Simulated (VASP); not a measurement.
```xyz
1
Lattice="0.0000 2.7900 2.7900 2.7900 0.0000 2.7900 2.7900 2.7900 0.0000" Properties=species:S:1:pos:R:3 pbc="T T T"
Ca     0.0000     0.0000     0.0000
```

The base run (VASP): PBE GGA, plane waves, VASP's PBE PAW potentials (set 64). Settings: 400 eV cut-off, 10×10×10 Γ-centred mesh, first-order Methfessel-Paxton smearing of 0.10 eV, potentials Ca_sv.

One setting is varied; ΔE counts from the most expensive setting. The base run took about 20 core-seconds. Costs are core time on shared hosts, one run each; read them as rough ratios.

Pressures at a finite cut-off, here 400 eV, hold a Pulay part, which wasn't tested here.

```tsv
setting	cost over the base run	electronic steps	ΔE (meV/atom)	pressure (GPa)
KGAMMA = .FALSE., KSPACING = 0.8, KPOINTS file removed	within a factor of 2	11	38.4	-0.33
KGAMMA = .TRUE., KSPACING = 0.3, KPOINTS file removed	within a factor of 2	10	-8.0	-0.41
base run	reference	10	-2.7	-0.50
KGAMMA = .TRUE., KSPACING = 0.25, KPOINTS file removed	within a factor of 2	10	0.5	-0.53
KGAMMA = .TRUE., KSPACING = 0.2, KPOINTS file removed	within a factor of 2	10	-2.7	-0.50
KGAMMA = .TRUE., KSPACING = 0.16, KPOINTS file removed	about 2 times	10	0.0	-0.49
```

Left out are runs that failed, have no time on record or changed the cell.

The compound is Ca in the fcc structure. The cell was not relaxed at this level.
